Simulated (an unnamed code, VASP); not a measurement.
# Si2MoN4 in two plane-wave programs

One calculation is typed for both programs; each brings its own data sets. How far apart do they land? The cell is taken from a series of runs on this material, whose earlier steps may have relaxed, scaled, displaced or heated it; both programs get it as it stands.

Program: the unnamed code. Level of theory: plane waves, with VASP 6.6.1 beside it; PBEsol, r2SCAN and PBEsol, spin-orbit coupling. Results are calculated unless marked as measured.

### 1. The starting structure

The cell holds 7 atoms: 1 Mo, 4 N and 2 Si. Cell: a = 2.890 Å, b = 2.890 Å, c = 37.100 Å, α = 90.0°, β = 90.0°, γ = 120.0°. Vacuum lies along c.

### 2. The unnamed code: single point, PBEsol

The unnamed code runs on its default PAW (the set named soft_2) files.

A single point takes one fixed geometry, so differences don't come from the geometry; what else differs is listed under the comparison.

File input.yaml:

```yaml
crystal:
  lattice:
    - [2.8898995582, 0.0, 0.0]
    - [-1.4449497791, 2.5027264318, 0.0]
    - [0.0, 0.0, 37.1]
  atoms:
    - { symbol: Mo, position: [0.0, 0.0, 0.5] }
    - { symbol: "N", position: [0.3333333333, 0.6666666667, 0.5332982287] }
    - { symbol: "N", position: [0.3333333333, 0.6666666667, 0.4667017713] }
    - { symbol: Si, position: [0.3333333333, 0.6666666667, 0.5802011075] }
    - { symbol: Si, position: [0.3333333333, 0.6666666667, 0.4197988925] }
    - { symbol: "N", position: [0.6666666667, 0.3333333333, 0.5939103712] }
    - { symbol: "N", position: [0.6666666667, 0.3333333333, 0.4060896288] }
  periodic: [true, true, false]
kpoints:
  mp_grid: { grid: [9, 9, 1] }
  band_path:
    path:
      - [0, 0, 0]
      - [0.5, 0, 0]
      - [0.3333333333333, 0.3333333333333, 0]
      - [0, 0, 0]
    npoints: 10
hamiltonian:
  xc: pbesol
scf:
  occupations: { method: fermi_dirac, width: 0.02 }
  n_extra_bands: 6
output:
  eigenvalues: true
  write_density: true
  write_potential: true
  elf: true
  volumetric_format: npy
```

Command:

```sh
$ dft run input.yaml --threads 3 --pin off --max-ram 92160MiB --backend cuda --events-out ev --progress --plain --runs-dir out --devices 1 --max-vram 13GiB
```

Numbers of over 12 decimals in the logs are rounded to 6 here.

Log:

```text
scf.n_extra_bands = 6 over 21 filled bands (N_el = 42.0): the run solves 27 bands
GPUs: using 1 of 1 available (devices: 1).
Engine: dft, x86_64-unknown-linux-gnu
Pseudopotentials: kind: paw
Pseudopotential: Mo, paw, valence charge 14, recommended cutoff 420 eV (normal), Mo.paw
Pseudopotential: N, paw, valence charge 5, recommended cutoff 420 eV (normal), N.paw
Pseudopotential: Si, paw, valence charge 4, recommended cutoff 420 eV (normal), Si.paw
Functional definition: PBEsol
  exchange = pbesol_x
  correlation = pbesol_c
device memory: the entry about to start is reckoned to put 2.0 GiB on a device that reports 38.4 GiB free (of which the cap on the GPU budget leaves the run 13.0 GiB)
GPU FFT provider: cuFFT
GPU libraries: cuBLAS 13.8.2, cuFFT 12.4.0, cuSOLVER 12.3.4
Crystal: 7 atoms, lattice volume = 268.330 Å³
Basis set: ecut = 420 eV, 5259 PW (Γ)
Bands: 27, of which v1, the nominal top of the filled ones, is band 21 counted from 1 (20 counted from 0)
Symmetry: 12 space group operations
Space group: P-6m2 (ITA 187), of the structure as read, at distance tolerance 6.4e-5 Å
k-points: 12 of 81 (time reversal used)
Non-local potential: Mo, projectors of the file, l = 0: 3, l = 1: 2, l = 2: 2, l = 3: 1
Non-local potential: N, projectors of the file, l = 0: 2, l = 1: 2, l = 2: 1
Non-local potential: Si, projectors of the file, l = 0: 2, l = 1: 2, l = 2: 2
PAW form: soft (Blöchl's): semilocal exchange-correlation on the pseudo side does not see the compensation charge
PAW frozen core: Mo, regenerated for the run's functional, and the local potential with it (the file was generated under x = pbe(κ = 0.804, μ = 0.219515), c = pbe(β = 0.066725))
PAW frozen core: N, regenerated for the run's functional, and the local potential with it (the file was generated under x = pbe(κ = 0.804, μ = 0.219515), c = pbe(β = 0.066725))
PAW frozen core: Si, regenerated for the run's functional, and the local potential with it (the file was generated under x = pbe(κ = 0.804, μ = 0.219515), c = pbe(β = 0.066725))
PAW one-centre angular grid: Mo, 590 points (default); XC on 64 Gauss nodes
PAW one-centre angular grid: N, 110 points (default); XC on 64 Gauss nodes
PAW one-centre angular grid: Si, 110 points (default); XC on 64 Gauss nodes
Initial density: superposition of atomic densities (neutral atoms: chi_scale 0, normalization atom), corrected by the library's trained network
Initial wavefunctions: pseudopotential atomic-orbital guess
GPU buffer pool allocated for 100000 grid points (all kernels)
GPU transforms: local potential and band sums: pruned to the plane-wave sphere, on 20×20×250
Functional: x = pbesol(κ = 0.804, μ = 0.123457), c = pbesol(β = 0.046)
SCF iter   1: F=—  HF=-7661.919650 eV  |F-HF|=—  |Δ(HF+E_count)|=         —  Δρ=6.80e-3  dr2=1.10e-1  ethr=1.77e-3  ⟨swp⟩=15.6  Hψ=2990  notcnv=0
preconditioner: auto → Resta (q_TF=auto, 2.003 Å⁻¹)  ε∞=2.3  [insulator: Δε(μ)=1.755 eV  Ē_g=11.446 eV  σ=0.020 eV  W_gap=1.00  n_scr=22 (ndim 8)  ℏωp=13.2 eV  f_vac=0.722  D(μ)=0.00/eV (n_scr^D=0)  ε∞_Penn≈2.3  vacuum switching on, ρ_ref=9.5e-3 e/Å³]
SCF iter   2: F=—  HF=-7661.894968 eV  |F-HF|=—  |Δ(HF+E_count)|=   2.47e-2  Δρ=2.34e-3  dr2=1.37e-2  ethr=2.61e-4  ⟨swp⟩=3.4  Hψ=870  notcnv=0  defer=24
SCF iter   3: F=—  HF=-7661.895627 eV  |F-HF|=—  |Δ(HF+E_count)|=   6.59e-4  Δρ=1.43e-3  dr2=5.68e-3  ethr=3.27e-5  ⟨swp⟩=3.2  Hψ=790  notcnv=0  defer=24
SCF iter   4: F=—  HF=-7661.895546 eV  |F-HF|=—  |Δ(HF+E_count)|=   8.05e-5  Δρ=6.47e-4  dr2=6.49e-4  ethr=1.35e-5  ⟨swp⟩=2.6  Hψ=537  notcnv=0  defer=24
SCF iter   5: F=—  HF=-7661.896086 eV  |F-HF|=—  |Δ(HF+E_count)|=   5.39e-4  Δρ=1.99e-4  dr2=1.35e-4  ethr=1.55e-6  ⟨swp⟩=3.4  Hψ=733  notcnv=0  defer=24
SCF iter   6: F=—  HF=-7661.896076 eV  |F-HF|=—  |Δ(HF+E_count)|=   9.79e-6  Δρ=5.62e-5  dr2=1.03e-5  ethr=3.21e-7  ⟨swp⟩=3.1  Hψ=644  notcnv=0  defer=24
SCF iter   7: F=—  HF=-7661.895916 eV  |F-HF|=—  |Δ(HF+E_count)|=   1.60e-4  Δρ=1.81e-5  dr2=1.20e-6  ethr=2.45e-8  ⟨swp⟩=3.2  Hψ=729  notcnv=0  defer=24
SCF iter   8: F=-7661.895917 eV  HF=-7661.895917 eV  |F-HF|=1.75e-8  |Δ(HF+E_count)|=   8.87e-7  Δρ=5.06e-6  dr2=7.49e-8  ethr=2.38e-10  ⟨swp⟩=15.0  Hψ=1925  notcnv=0
SCF 1 converged in 8 iterations: F = -7661.895917 eV  dr2 = 7.49e-8
  greatest PAW one-centre occupation: 0.999 electrons in one spin orbital (limit 2), on the Mo atom at site 0 (counted from 0), in its partial waves of l = 0
device memory: the entry about to start is reckoned to put 2.3 GiB on a device that reports 39.7 GiB free (of which the cap on the GPU budget leaves the run 13.0 GiB)
NSCF: frozen V_eff on 31 k-points, pencils in batches of 32, up to order 120
WARN: The output density's exchange-correlation potential varies sharply where the density is thin. Do not read a vacuum level from v_tot or v_xc, or from such a field of the output density. On a cell that repeats whose density bears no net charge and no dipole along the vacuum's axis use v_es (v_loc + v_h of the components); under efield.dipole_correction with no amplitude use v_es + v_field, which holds any externa [...]
SCF converged after 8 iterations
Free energy (F): -7661.895917 eV
Harris-Foulkes:  -7661.895917 eV  (|F-HF|=1.75e-8)
Internal energy: -7661.895917 eV  (E = F + TS)
E sigma→0 (E₀):  -7661.895917 eV
Fermi energy:    -4.526948 eV
--- Per-component energies (eV) ---
  E_band       = -816.698212
  E_kinetic    = 1063.997816
  E_local      = -149067.112752  (includes V_loc(G=0)·N_el)
  E_nonlocal   = 374.318076
  E_hartree    = 73836.447060
  E_xc         = -535.408457
  E_vxc        = -633.553283  (∫ρ·V_xc dr)
  E_paw        = -4632.233245  (= ΣΔE_a)
  E_vpaw       = -227.245599  (= ΣTr[D̂ρ^β])
  E_aug_tail   = 0.000480  (compensation charges beyond the density's cutoff)
  E_ewald      = 71297.710290
  E_core_change = 0.384816  (= ΣΔE_core)
  E_smearing   = -0.000000  (= −TS)
  E_closure    = -0.000000  (closes the sum)
  Σ components = -7661.895917   (vs F -7661.895917, Δ=0.00e0)
--- Band table (eV; the first three rows and the last of 12) ---
  k-point 0: bands = [... 17 lower, -8.0332, -8.0332, -7.7588, -5.3841, -2.5572, -2.5572, -2.2696, -2.2696, ... 2 higher]
  k-point 1: bands = [... 17 lower, -8.2899, -8.2674, -7.5583, -5.6478, -2.7357, -2.6017, -2.3482, -1.9393, ... 2 higher]
  k-point 2: bands = [... 17 lower, -8.6903, -8.6165, -7.6874, -6.3897, -2.6622, -2.6462, -2.0682, -1.2382, ... 2 higher]
  k-point 11: bands = [... 17 lower, -8.4712, -8.0374, -7.6668, -5.7557, -3.6559, -1.2555, -0.3892, -0.3225, ... 2 higher]
```

It took 11 s on 1 × NVIDIA H100 80GB HBM3 (shared by up to 6 runs) with 3 threads of AMD EPYC 7R13 (Zen 3), shared host; peak memory 0.96 GiB.

In the SCF lines HF is the Harris–Foulkes energy and dr2 the Hartree energy of the density residual, in eV; the loop may stop once dr2 is under the threshold and the program's other checks hold. Hψ counts applications of the Hamiltonian.

### 3. VASP: single point, PBEsol

The same cell, functional, mesh and smearing now go to VASP, with its own data sets.

Lines of VASP's logs that name or quote its potential files are left out.

File INCAR:

```
SYSTEM = Si2MoN4
PREC = Accurate
ENCUT = 520
EDIFF = 1E-06
NELM = 120
ISMEAR = -1
SIGMA = 0.02
LREAL = .FALSE.
ALGO = Normal
GGA = PS
NBANDS = 28
LASPH = .TRUE.
LORBIT = 11
LWAVE = .FALSE.
LCHARG = .FALSE.
ISIF = 2
LDIPOL = .TRUE.
IDIPOL = 3
DIPOL = 0.5 0.5 0.5
LVHAR = .TRUE.
GGA_COMPAT = .FALSE.
EFERMI = MIDGAP
NELMDL = -8
KPAR = 2
```

File POSCAR:

```
Si2MoN4
1.0
    2.8898995582      0.0000000000      0.0000000000
   -1.4449497791      2.5027264318      0.0000000000
    0.0000000000      0.0000000000     37.1000000000
Mo N Si
1 4 2
Direct
    0.0000000000      0.0000000000      0.5000000000
    0.3333333333      0.6666666667      0.5332982287
    0.3333333333      0.6666666667      0.4667017713
    0.6666666667      0.3333333333      0.5939103712
    0.6666666667      0.3333333333      0.4060896288
    0.3333333333      0.6666666667      0.5802011075
    0.3333333333      0.6666666667      0.4197988925
```

File KPOINTS:

```
Automatic mesh
0
Gamma
9 9 1
0 0 0
```

The projector-augmented-wave data sets are Mo_sv, N and Si (PBE family, release 64).

Command:

```sh
$ mpirun -np 2 vasp_std
```

Log:

```text
[banner, memory and clock lines left out]
running    2 mpi-ranks, on    1 nodes
 distrk:  each k-point on    1 cores,    2 groups
 distr:  one band on    1 cores,    1 groups

 POSCAR found type information on POSCAR MoN Si
 POSCAR found :  3 types and       7 ions
|                                                                             |
|               ----> ADVICE to this user running VASP <----                  |
|                                                                             |
|     You enforced a specific xc type in the INCAR file but a different       |
|     [... a line on the potential file left out ...]
|     I HOPE YOU KNOW WHAT YOU ARE DOING!                                     |
|                                                                             |

 LDA part: xc-table for (Slater+PW92), standard interpolation
 POSCAR, INCAR and KPOINTS ok, starting setup
 FFT: planning ... GRIDC
 FFT: planning ... GRID_SOFT
 FFT: planning ... GRID
 WAVECAR not read
 entering main loop
       N       E                     dE             d eps       ncg     rms          rms(c)
DAV:   1     0.340871635886E+03    0.34087E+03   -0.20522E+04   848   0.120E+03
DAV:   2    -0.333811930142E+02   -0.37425E+03   -0.36398E+03   916   0.297E+02
DAV:   3    -0.734096420898E+02   -0.40028E+02   -0.39733E+02   804   0.978E+01
DAV:   4    -0.745927030667E+02   -0.11831E+01   -0.11789E+01   936   0.191E+01
DAV:   5    -0.746175643373E+02   -0.24861E-01   -0.24821E-01   888   0.243E+00
DAV:   6    -0.746185044673E+02   -0.94013E-03   -0.93995E-03   896   0.469E-01
DAV:   7    -0.746185499886E+02   -0.45521E-04   -0.45519E-04   912   0.907E-02
DAV:   8    -0.746185517061E+02   -0.17175E-05   -0.17175E-05   880   0.177E-02    0.417E+01
DAV:   9    -0.660211841043E+02    0.85974E+01   -0.49569E+01   736   0.399E+01    0.102E+01
DAV:  10    -0.655725023041E+02    0.44868E+00   -0.83941E+00   764   0.188E+01    0.107E+01
DAV:  11    -0.652417743603E+02    0.33073E+00   -0.97270E-01   764   0.713E+00    0.193E+00
DAV:  12    -0.652364713966E+02    0.53030E-02   -0.99096E-02   944   0.195E+00    0.553E-01
DAV:  13    -0.652348692852E+02    0.16021E-02   -0.10164E-02   832   0.681E-01    0.330E-01
DAV:  14    -0.652337091794E+02    0.11601E-02   -0.29901E-03   836   0.294E-01    0.118E-01
[...]
DAV:  20    -0.652342667601E+02   -0.13024E-03   -0.13677E-05   840   0.221E-02    0.413E-03
DAV:  21    -0.652343042422E+02   -0.37482E-04   -0.54351E-06   720   0.894E-03    0.278E-03
DAV:  22    -0.652343654491E+02   -0.61207E-04   -0.22304E-06   628   0.608E-03    0.135E-03
DAV:  23    -0.652343958706E+02   -0.30421E-04   -0.95306E-07   620   0.435E-03    0.731E-04
DAV:  24    -0.652344124021E+02   -0.16532E-04   -0.56332E-07   600   0.231E-03    0.470E-04
DAV:  25    -0.652344188323E+02   -0.64302E-05   -0.25848E-07   604   0.145E-03    0.358E-04
DAV:  26    -0.652344208986E+02   -0.20663E-05   -0.46643E-08   512   0.954E-04    0.200E-04
DAV:  27    -0.652344217400E+02   -0.84137E-06   -0.19274E-08   528   0.526E-04
   1 F= -.65234422E+02 E0= -.65234422E+02  d E =-.700532E-20
```

From OUTCAR (step 3):

```text
ion  position               nearest neighbor table
   1  0.000  0.000  0.500-   2 2.08   3 2.08   2 2.08   3 2.08   2 2.08   3 2.08
   2  0.333  0.667  0.533-   6 1.74   1 2.08   1 2.08   1 2.08
   3  0.333  0.667  0.467-   7 1.74   1 2.08   1 2.08   1 2.08
   4  0.667  0.333  0.594-   6 1.74   6 1.74   6 1.74
   5  0.667  0.333  0.406-   7 1.74   7 1.74   7 1.74
   6  0.333  0.667  0.580-   2 1.74   4 1.74   4 1.74   4 1.74
   7  0.333  0.667  0.420-   3 1.74   5 1.74   5 1.74   5 1.74

  LATTYP: Found a hexagonal cell.
 ALAT       =     2.8898995582
 C/A-ratio  =    12.8378164199

 Subroutine GETGRP returns: Found 12 space group operations
 (whereof 12 operations were pure point group operations)

The static configuration has the point symmetry D_3h.

 Found     12 irreducible k-points:

   k-points           NKPTS =     12   k-points in BZ     NKDIM =     12   number of bands    NBANDS=     28

   dimension x,y,z NGX =    24 NGY =   24 NGZ =  280
   dimension x,y,z NGXF=    48 NGYF=   48 NGZF=  560

   ENCUT  =  520.0 eV  38.22 Ry    6.18 a.u.   5.37  5.37 68.98*2*pi/ulx,y,z

   NELECT =      42.0000    total number of electrons

 k-points in reciprocal lattice and weights: Automatic mesh
   0.00000000  0.00000000  0.00000000       0.012
   0.11111111  0.00000000  0.00000000       0.074
   0.22222222 -0.00000000  0.00000000       0.074
   0.33333333  0.00000000  0.00000000       0.074
   0.44444444 -0.00000000  0.00000000       0.074
   0.11111111  0.11111111  0.00000000       0.074
   0.22222222  0.11111111  0.00000000       0.148
   0.33333333  0.11111111  0.00000000       0.148
   0.44444444  0.11111111  0.00000000       0.074
   0.22222222  0.22222222  0.00000000       0.074
   0.33333333  0.22222222  0.00000000       0.148
   0.33333333  0.33333333  0.00000000       0.025

 dipolmoment           0.000000      0.000000     -0.000000 electrons x Angstroem

 average (electrostatic) potential at core
       1 -83.4005       2 -70.2570       3 -70.2570       4 -70.3620       5 -70.3620
       6 -91.3679       7 -91.3679

 E-fermi :  -0.7703

 k-point     1 :       0.0000    0.0000    0.0000
  band No.  band energies     occupation
    ...
     17      -5.3738      2.00000
     18      -4.2870      2.00000
     19      -4.2870      2.00000
     20      -4.0103      2.00000
     21      -1.6354      2.00000
     22       1.1946      0.00000
     23       1.1946      0.00000
     24       1.4823      0.00000
     25       1.4823      0.00000
     26       2.4204      0.00000
    ...

 k-point     2 :       0.1111    0.0000    0.0000
  band No.  band energies     occupation
    ...
     17      -5.3809      2.00000
     18      -4.5426      2.00000
     19      -4.5210      2.00000
     20      -3.8090      2.00000
     21      -1.8998      2.00000
     22       1.0172      0.00000
     23       1.1500      0.00000
     24       1.4056      0.00000
     25       1.8135      0.00000
     26       3.0825      0.00000
    ...

 k-point     3 :       0.2222   -0.0000    0.0000
  band No.  band energies     occupation
    ...
     17      -5.0296      2.00000
     18      -4.9397      2.00000
     19      -4.8675      2.00000
     20      -3.9376      2.00000
     21      -2.6423      2.00000
     22       1.0895      0.00000
     23       1.1056      0.00000
     24       1.6861      0.00000
     25       2.5161      0.00000
     26       3.2261      0.00000
    ...

  Total        0.1679788      0.1679788      0.1185883      0.0000000      0.0000000      0.0000000
  in kB        1.0029865      1.0029865      0.7080800      0.0000000      0.0000000      0.0000000
  external PRESSURE =       0.9046843 kB  Pullay stress =       0.0000000 kB

  energy-cutoff  :      520.00
  volume of cell :      268.33
      direct lattice vectors                 reciprocal lattice vectors
     2.889899558  0.000000000  0.000000000     0.346032788  0.199782123  0.000000000
    -1.444949779  2.502726432  0.000000000     0.000000000  0.399564246  0.000000000
     0.000000000  0.000000000 37.100000000     0.000000000  0.000000000  0.026954178

 POSITION                                       TOTAL-FORCE (eV/Angst)
 -----------------------------------------------------------------------------------
      0.00000      0.00000     18.55000         0.000000      0.000000      0.000000
     -0.00000      1.66848     19.78536        -0.000000      0.000000      0.008568
     -0.00000      1.66848     17.31464        -0.000000      0.000000     -0.008568
      1.44495      0.83424     22.03407         0.000000     -0.000000      0.003252
      1.44495      0.83424     15.06593         0.000000      0.000000     -0.003252
     -0.00000      1.66848     21.52546         0.000000      0.000000      0.023793
     -0.00000      1.66848     15.57454         0.000000     -0.000000     -0.023793
 -----------------------------------------------------------------------------------
    total drift:                               -0.000000      0.000000     -0.000000

  FREE ENERGIE OF THE ION-ELECTRON SYSTEM (eV)
  ---------------------------------------------------
  free  energy   TOTEN  =       -65.2344217400 eV

  energy  without entropy=      -65.2344217400  energy(sigma->0) =      -65.23442174

 vacuum level on the upper side and lower side of the slab         3.754         3.754

 total charge
# of ion       s       p       d       tot
------------------------------------------
    1        2.325   6.308   3.971  12.604
    2        1.237   2.563   0.000   3.800
    3        1.237   2.563   0.000   3.800
    4        1.222   2.678   0.000   3.901
    5        1.222   2.678   0.000   3.901
    6        0.686   0.978   0.000   1.665
    7        0.686   0.978   0.000   1.665
--------------------------------------------------
tot          8.616  18.747   3.971  31.334

[... 3 further parts left out ...]
```

### 4. Comparison

Known differences besides the potentials themselves: the unnamed code cuts the interaction across the vacuum, VASP repeats the sheet with a dipole correction (LDIPOL); the cutoff is 420 eV in the unnamed code and 520 eV in VASP; the unnamed code makes its cores anew for this functional, VASP keeps those of its PBE data sets. Total energies have different zeros and are not compared.

The two programs side by side:

| quantity | unnamed code | VASP | difference |
| --- | --- | --- | --- |
| gap on the k mesh (eV) | 1.728 | 1.730 | -0.002 |

A gap on the mesh is an upper bound, since the band edges may lie between its points. Where the cell holds vacuum, a pressure given here is an average over it and none of the material.

### 5. The unnamed code: single point, r2SCAN

With cell and atoms fixed, the geometry can't cause a difference; cores, projectors, grids and the points listed under the comparison can.

The cell is taken from a series of runs on this material, whose earlier steps may have relaxed, scaled, displaced or heated it; both programs get it as it stands.

input.yaml: that of step 2 with these lines changed.

```diff
@@ -17,12 +17,8 @@
   band_path:
-    path:
-      - [0, 0, 0]
-      - [0.5, 0, 0]
-      - [0.3333333333333, 0.3333333333333, 0]
-      - [0, 0, 0]
-    npoints: 10
+    path: [[0.0, 0.0, 0.0], [0.5, 0.0, 0.0], [0.3333333333, 0.3333333333, 0.0]]
+    npoints: 1
 hamiltonian:
-  xc: pbesol
+  xc: r2scan
 scf:
-  occupations: { method: fermi_dirac, width: 0.02 }
+  occupations: { method: fixed }
   n_extra_bands: 6
@@ -30,5 +26 @@
   eigenvalues: true
-  write_density: true
-  write_potential: true
-  elf: true
-  volumetric_format: npy
```

Command:

```sh
$ dft run input.yaml --threads 3 --pin off --max-ram 92160MiB --backend cuda --events-out ev --progress --plain --runs-dir out --devices 1 --max-vram 13GiB
```

Log:

```text
[...]
GPUs: using 1 of 1 available (devices: 1).
[...]
GPU FFT provider: cuFFT
GPU libraries: cuBLAS 13.8.2, cuFFT 12.4.0, cuSOLVER 12.3.4
Crystal: 7 atoms, lattice volume = 268.330 Å³
Basis set: ecut = 500 eV, 6747 PW (Γ), exchange–correlation on 96×96×1152 points (64 copies of the dense FFT grid, shifted against one another)
[...]
--- Band table (eV; the first three rows and the last of 12) ---
  k-point 0: bands = [... 17 lower, -8.2561, -8.2561, -7.9973, -5.4680, -2.4533, -2.4533, -2.0654, -2.0654, ... 2 higher]
  k-point 1: bands = [... 17 lower, -8.5223, -8.4928, -7.7924, -5.7428, -2.5986, -2.5006, -2.1203, -1.7323, ... 2 higher]
  k-point 2: bands = [... 17 lower, -8.9211, -8.8461, -7.9209, -6.4871, -2.5647, -2.5126, -1.8131, -1.0206, ... 2 higher]
  k-point 11: bands = [... 17 lower, -8.6534, -8.3074, -7.8961, -5.8776, -3.6500, -1.0877, -0.1269, -0.0760, ... 2 higher]
[key lines of the parts left out:]
SCF converged after 8 iterations
Free energy (F): -7792.624889 eV
Fermi energy:    -5.467984 eV
```

Run time: 7.3 s. Hardware: 1 × NVIDIA H100 80GB HBM3 (shared by up to 6 runs) with 3 threads of AMD EPYC 7R13 (Zen 3), shared host; peak memory 1.4 GiB.

(Part 1 of 2 ends here.)

[Lines on the potential files, build, host, timing and source positions are cut from VASP's logs without a mark.]

[Logs are printed without paths, hosts, clocks, repeated set-up lines and the standing remarks that a program may print on its own settings, such as how far it seeks lower states.]

[Hosts, paths, dates, database ids (printed as entryN), source tags and the programs' standing remarks are cut or masked in the printed files.]

[VASP runs that did not converge can be left out without a line of their own.]
